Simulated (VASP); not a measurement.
OSZICAR of a VASP run on InAs (zinc blende):

### OSZICAR
```
       N       E                     dE             d eps       ncg     rms          rms(c)
DAV:   1     0.111820835063E+03    0.11182E+03   -0.86384E+03   762   0.154E+03
DAV:   2    -0.322213565449E+00   -0.11214E+03   -0.10863E+03   769   0.326E+02
DAV:   3    -0.812080974661E+01   -0.77986E+01   -0.77433E+01   979   0.900E+01
DAV:   4    -0.830528132071E+01   -0.18447E+00   -0.18439E+00   856   0.151E+01
DAV:   5    -0.831309513589E+01   -0.78138E-02   -0.78135E-02  1097   0.279E+00    0.631E+00
DAV:   6    -0.797931813932E+01    0.33378E+00   -0.49537E-01  1123   0.172E+01    0.343E+00
DAV:   7    -0.792341377090E+01    0.55904E-01   -0.20820E-01  1076   0.610E+00    0.746E-01
DAV:   8    -0.792130301465E+01    0.21108E-02   -0.23156E-02   936   0.235E+00    0.405E-01
DAV:   9    -0.792137331963E+01   -0.70305E-04   -0.13706E-03   919   0.358E-01    0.222E-01
DAV:  10    -0.792143741455E+01   -0.64095E-04   -0.27881E-04  1041   0.402E-01    0.100E-01
DAV:  11    -0.792145360132E+01   -0.16187E-04   -0.10210E-04  1049   0.227E-01    0.482E-02
DAV:  12    -0.792144975882E+01    0.38425E-05   -0.16065E-05  1004   0.673E-02    0.851E-03
DAV:  13    -0.792144973623E+01    0.22584E-07   -0.23192E-06   776   0.117E-02
   1 F= 0.59101719E+00 E0= 0.59101719E+00  d E =0.591017E+00
       N       E                     dE             d eps       ncg     rms          rms(c)
DAV:   1    -0.141978924905E+02   -0.62764E+01   -0.14734E+02   934   0.250E+02    0.252E+01
DAV:   2    -0.652774606320E+01    0.76701E+01   -0.20648E+01   914   0.182E+02    0.530E+00
DAV:   3    -0.590148538561E+01    0.62626E+00   -0.14392E+00  1017   0.262E+01    0.508E+00
DAV:   4    -0.583083899468E+01    0.70646E-01   -0.23348E-01  1046   0.517E+00    0.264E+00
DAV:   5    -0.583219206890E+01   -0.13531E-02   -0.11373E-02  1035   0.218E+00    0.912E-01
DAV:   6    -0.583287154974E+01   -0.67948E-03   -0.49044E-03  1188   0.149E+00    0.256E-01
DAV:   7    -0.583290869247E+01   -0.37143E-04   -0.56636E-04   809   0.203E-01    0.647E-02
DAV:   8    -0.583290937936E+01   -0.68689E-06   -0.12649E-05  1078   0.354E-02    0.691E-02
DAV:   9    -0.583290906729E+01    0.31207E-06   -0.14758E-06   654   0.913E-03
   2 F= 0.10591980E+01 E0= 0.10591980E+01  d E =0.468181E+00
       N       E                     dE             d eps       ncg     rms          rms(c)
DAV:   1    -0.109737319415E+02   -0.51408E+01   -0.98611E+01   954   0.295E+02    0.108E+01
DAV:   2    -0.815245890981E+01    0.28213E+01   -0.59222E+00   959   0.601E+01    0.474E+00
DAV:   3    -0.753456755017E+01    0.61789E+00   -0.20528E+00   982   0.360E+01    0.144E+00
DAV:   4    -0.752768614450E+01    0.68814E-02   -0.14453E-01   922   0.499E+00    0.728E-01
DAV:   5    -0.751901312735E+01    0.86730E-02   -0.83769E-03   995   0.851E-01    0.509E-01
DAV:   6    -0.751742953248E+01    0.15836E-02   -0.11174E-03  1161   0.605E-01    0.187E-01
DAV:   7    -0.751725674979E+01    0.17278E-03   -0.94354E-04   944   0.525E-01    0.813E-02
DAV:   8    -0.751724059586E+01    0.16154E-04   -0.51809E-05   919   0.140E-01    0.397E-02
DAV:   9    -0.751724066200E+01   -0.66148E-07   -0.60331E-06   897   0.271E-02
   3 F= 0.50085727E+00 E0= 0.50085727E+00  d E =-.901599E-01
       N       E                     dE             d eps       ncg     rms          rms(c)
DAV:   1    -0.749758182607E+01    0.19659E-01   -0.27262E-02   954   0.414E+00    0.235E-01
DAV:   2    -0.749659455543E+01    0.98727E-03   -0.20260E-03   954   0.137E+00    0.775E-02
DAV:   3    -0.749643484067E+01    0.15971E-03   -0.44269E-04   989   0.583E-01    0.526E-02
DAV:   4    -0.749643445812E+01    0.38255E-06   -0.26603E-05   789   0.554E-02    0.391E-02
DAV:   5    -0.749643287745E+01    0.15807E-05   -0.38196E-06   899   0.194E-02    0.163E-02
DAV:   6    -0.749643333827E+01   -0.46082E-06   -0.36587E-07   422   0.956E-03
   4 F= 0.50060970E+00 E0= 0.50060970E+00  d E =-.904075E-01
```

Question: Which electronic solver shows in the log?

Answer: It is blocked Davidson (ALGO = Normal, or the opening steps of other solvers). The INCAR had ALGO = Normal.

Question: Can the final energy be trusted as converged?

Answer: The calculation finished and met its thresholds. It stopped with EDIFF = 1E-6, NELM = 100, NSW = 40 and EDIFFG = -0.02 after 4 ionic steps (PBEsol GGA, plane waves, VASP's PBE PAW potentials (set 64)). Energy and stress use the plane-wave basis of the starting cell.

The compound is InAs in the zinc blende structure. This run relaxes it under an external pressure of 30 GPa, where zinc blende is no longer the stable phase of InAs, so the compressed cell is hypothetical. Symmetry was kept, so distortions that lower it aren't found.
